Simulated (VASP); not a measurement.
Computed with MS2 meta-GGA, VASP's PBE PAW potentials (set 64) (plane waves; VASP 6.6.1).

VASP input:

INCAR:
```
SYSTEM = PtTe2
PREC = Accurate
ENCUT = 520
EDIFF = 1E-7
NELM = 100
ALGO = Normal
LREAL = .FALSE.
LASPH = .TRUE.
ISMEAR = -5
METAGGA = MS2
LMIXTAU = .TRUE.
LMAXMIX = 6
LWAVE = .FALSE.
LCHARG = .FALSE.
LORBIT = 11
NEDOS = 601
ISIF = 2
LEFG = .TRUE.
```

### KPOINTS
```
kpoints
0
G
 10 10 7
```

**POSCAR**
```
PtTe2
5.0801540
  0.3975524728  -0.6885810068   0.0000000000
  0.3975524728   0.6885810068   0.0000000000
  0.0000000000   0.0000000000   1.0000000349
Te Pt
2 1
Direct
  0.3333330000   0.6666670000   0.2633221659
  0.6666670000   0.3333330000   0.7366778341
  1.0000000000   0.0000000000   0.0000000000
```

File KPOINTS_OPT:
```
k-points along high-symmetry lines
6
Line-mode
Reciprocal
  0.000000   0.000000   0.000000 ! GAMMA
  0.500000   0.000000   0.000000 ! M

  0.500000   0.000000   0.000000 ! M
  0.333333   0.333333   0.000000 ! K

  0.333333   0.333333   0.000000 ! K
  0.000000   0.000000   0.000000 ! GAMMA

  0.000000   0.000000   0.000000 ! GAMMA
  0.000000   0.000000   0.500000 ! A

  0.000000   0.000000   0.500000 ! A
  0.500000   0.000000   0.500000 ! L

  0.500000   0.000000   0.500000 ! L
  0.333333   0.333333   0.500000 ! H

  0.333333   0.333333   0.500000 ! H
  0.000000   0.000000   0.500000 ! A

  0.500000   0.000000   0.500000 ! L
  0.500000   0.000000   0.000000 ! M

  0.333333   0.333333   0.500000 ! H
  0.333333   0.333333   0.000000 ! K
```

POTCAR, in this order: Te Pt (PBE.64 set). Program: vasp_std.

Output of the run:

### OUTCAR
```
 ion  position               nearest neighbor table
   1  0.333  0.667  0.263-   3 2.69   3 2.69   3 2.69   2 3.35   2 3.35   2 3.35   2 3.55   2 3.55
                             2 3.55
   2  0.667  0.333  0.737-   3 2.69   3 2.69   3 2.69   1 3.35   1 3.35   1 3.35   1 3.55   1 3.55
                             1 3.55
   3  0.000  0.000  0.000-   1 2.69   2 2.69   2 2.69   1 2.69   2 2.69   1 2.69
  LATTYP: Found a hexagonal cell.
 ALAT       =     4.0392552407
 C/A-ratio  =     1.2576957570
 Subroutine PRICEL returns:
 Original cell was already a primitive cell.
 Subroutine GETGRP returns: Found 12 space group operations
The static configuration has the point symmetry D_3d.
The dynamic configuration has the point symmetry D_3d.
 Subroutine INISYM returns: Found 12 space group operations
 Subroutine IBZKPT returns following result:
 Found     80 irreducible k-points:

 Following reciprocal coordinates:
            Coordinates               Weight
  0.000000  0.000000  0.000000      1.000000
  0.100000  0.000000  0.000000      6.000000
  0.200000  0.000000  0.000000      6.000000
  0.300000 -0.000000  0.000000      6.000000
  0.400000 -0.000000  0.000000      6.000000
  0.500000  0.000000  0.000000      3.000000
  0.100000  0.100000  0.000000      6.000000
  0.200000  0.100000  0.000000     12.000000
  0.300000  0.100000  0.000000     12.000000
  0.400000  0.100000  0.000000     12.000000
  0.200000  0.200000  0.000000      6.000000
  0.300000  0.200000  0.000000     12.000000
  0.400000  0.200000  0.000000      6.000000
  0.300000  0.300000  0.000000      6.000000
  0.000000  0.000000  0.142857      2.000000
  0.100000  0.000000  0.142857      6.000000
  0.000000  0.100000  0.142857      6.000000
  0.200000  0.000000  0.142857      6.000000
  0.000000  0.200000  0.142857      6.000000
  0.300000 -0.000000  0.142857      6.000000
...
```

**OSZICAR**
```
       N       E                     dE             d eps       ncg     rms          rms(c)
DAV:   1     0.109593785198E+03    0.10959E+03   -0.88825E+03  2416   0.118E+03
DAV:   2    -0.101856653713E+01   -0.11061E+03   -0.10811E+03  3129   0.210E+02
DAV:   3    -0.472900171337E+01   -0.37104E+01   -0.36722E+01  2799   0.411E+01
DAV:   4    -0.476061680316E+01   -0.31615E-01   -0.31660E-01  2829   0.416E+00
DAV:   5    -0.476105722378E+01   -0.44042E-03   -0.44265E-03  2876   0.458E-01    0.172E+01
DAV:   6     0.138821452206E+02    0.18643E+02   -0.13677E+01  2414   0.350E+01    0.927E+00
DAV:   7     0.130680408404E+02   -0.81410E+00   -0.24135E+00  2589   0.164E+01    0.232E+00
DAV:   8     0.130274132056E+02   -0.40628E-01   -0.43753E-01  2610   0.705E+00    0.175E+00
DAV:   9     0.130129044876E+02   -0.14509E-01   -0.28626E-01  2554   0.589E+00    0.831E-01
DAV:  10     0.130102933604E+02   -0.26111E-02   -0.44028E-02  2470   0.232E+00    0.284E-01
DAV:  11     0.130085481504E+02   -0.17452E-02   -0.72987E-03  2666   0.101E+00    0.704E-02
DAV:  12     0.130085583989E+02    0.10249E-04   -0.11971E-03  2617   0.384E-01    0.761E-02
DAV:  13     0.130084765366E+02   -0.81862E-04   -0.17566E-04  2680   0.151E-01    0.206E-02
DAV:  14     0.130084474233E+02   -0.29113E-04   -0.67582E-05  2519   0.861E-02    0.200E-02
DAV:  15     0.130084183641E+02   -0.29059E-04   -0.10461E-05  2568   0.335E-02    0.960E-03
DAV:  16     0.130084240509E+02    0.56868E-05   -0.67186E-07  3009   0.888E-03    0.987E-03
DAV:  17     0.130084212094E+02   -0.28415E-05   -0.71520E-07  2491   0.893E-03    0.357E-03
DAV:  18     0.130084177090E+02   -0.35005E-05   -0.63829E-07  2554   0.848E-03    0.203E-03
DAV:  19     0.130084167831E+02   -0.92584E-06   -0.40166E-08  1235   0.182E-03    0.165E-03
DAV:  20     0.130084185926E+02    0.18094E-05   -0.27649E-08  1207   0.169E-03    0.103E-03
DAV:  21     0.130084182315E+02   -0.36104E-06   -0.71460E-09  1221   0.997E-04    0.428E-04
DAV:  22     0.130084185945E+02    0.36294E-06   -0.25222E-09  1221   0.470E-04    0.208E-04
DAV:  23     0.130084182779E+02   -0.31659E-06   -0.92600E-10  1214   0.330E-04    0.911E-05
DAV:  24     0.130084182749E+02   -0.30166E-08   -0.10338E-10  1221   0.937E-05
   1 F= 0.13008418E+02 E0= 0.13008418E+02  d E =0.000000E+00
       N       E                     dE             ncg
```

File OUTCAR:
```
------------------------ aborting loop because EDIFF is reached ----------------------------------------
  FORCE on cell =-STRESS in cart. coord.  units (eV):
  Direction    XX          YY          ZZ          XY          YZ          ZX
  --------------------------------------------------------------------------------------
  Total       -0.0055940     -0.0055940      0.0136372      0.0000000      0.0000000      0.0000000
  in kB       -0.1248601     -0.1248601      0.3043869      0.0000000      0.0000000      0.0000000
  external PRESSURE =       0.0182223 kB  Pullay stress =       0.0000000 kB
  volume of cell :       71.78
      direct lattice vectors                 reciprocal lattice vectors
     2.019627785 -3.498097556  0.000000000     0.247570371 -0.142934836  0.000000000
     2.019627785  3.498097556  0.000000000     0.247570371  0.142934836  0.000000000
     0.000000000  0.000000000  5.080154177     0.000000000  0.000000000  0.196844419
 POSITION                                       TOTAL-FORCE (eV/Angst)
 -----------------------------------------------------------------------------------
      2.01963      1.16603      1.33772         0.000000      0.000000     -0.051523
      2.01963     -1.16603      3.74244        -0.000000      0.000000      0.051523
      0.00000      0.00000      0.00000        -0.000000     -0.000000      0.000000
 -----------------------------------------------------------------------------------
    total drift:                               -0.000000      0.000000      0.000000
  FREE ENERGIE OF THE ION-ELECTRON SYSTEM (eV)
  ---------------------------------------------------
  free  energy   TOTEN  =        13.0084182749 eV

  energy  without entropy=       13.0084182749  energy(sigma->0) =       13.00841827

 total charge

# of ion       s       p       d       tot
------------------------------------------
    1        1.413   1.874   0.079   3.365
    2        1.413   1.874   0.079   3.365
    3        0.649   0.658   8.094   9.401
--------------------------------------------------
tot          3.474   4.405   8.252  16.131

 Electric field gradients after diagonalization (V/A^2)
 (convention: |V_zz| > |V_xx| > |V_yy|)
----------------------------------------------------------------------
 ion       V_xx      V_yy      V_zz     asymmetry (V_yy - V_xx)/ V_zz
----------------------------------------------------------------------
   1      12.934    12.933   -25.867       0.000
   2      12.934    12.933   -25.867       0.000
   3     -63.825   -63.824   127.649       0.000
```
(Selected blocks of OUTCAR.)

OUTCAR:
```
 val. band max:        9.1889753265   @ k =   0.1000   0.1000   0.0000

 cond. band min:       8.9150320654   @ k =   0.3000   0.3000   0.0000


 Fermi energy:         8.9972268358

 k-point     1 :       0.0000    0.0000    0.0000
  band No.  band energies     occupation
      1      -5.3402      2.00000
      2      -1.5286      2.00000
      3       1.9494      2.00000
      4       3.0347      2.00000
      5       3.0347      2.00000
      6       4.9917      2.00000
      7       4.9917      2.00000
      8       6.1238      2.00000
      9       8.4025      2.00000
     10       8.4026      2.00000
     11       9.7922     -0.12569
     12       9.7922      0.00000
     13      10.5924      0.00000
     14      11.3166      0.00000
     15      13.2351      0.00000

 k-point     2 :       0.1000    0.0000    0.0000
  band No.  band energies     occupation
      1      -5.2285      2.00000
      2      -1.6084      2.00000
      3       2.0763      2.00000
      4       3.0972      2.00000
      5       3.1355      2.00000
      6       4.9086      2.00000
      7       4.9406      2.00000
      8       5.9916      2.00000
      9       7.6315      2.00000
     10       8.0100      2.00000
     11       9.1860      0.38540
     12      10.1369      0.00000
     13      10.8332      0.00000
     14      12.0970      0.00000
     15      13.6440      0.00000

 k-point     3 :       0.2000    0.0000    0.0000
  band No.  band energies     occupation
      1      -4.9032      2.00000
      2      -1.8239      2.00000
      3       2.4391      2.00000
      4       3.2719      2.00000
      5       3.3786      2.00000
      6       4.5436      2.00000
      7       4.8271      2.00000
      8       5.5581      2.00000
      9       6.7359      2.00000
     10       7.2898      2.00000
     11       8.2841      2.17660
     12      10.7158      0.00000
     13      10.7462      0.00000
     14      12.7244      0.00000
     15      13.8985      0.00000
...
```

For a metal the tetrahedron method with Blöchl corrections gives inexact stress and forces. Unless said otherwise, spin-orbit coupling is left out, though it shifts the bands of the heavy elements here.

The compound is PtTe2 in the 1T layered structure. It was relaxed first.
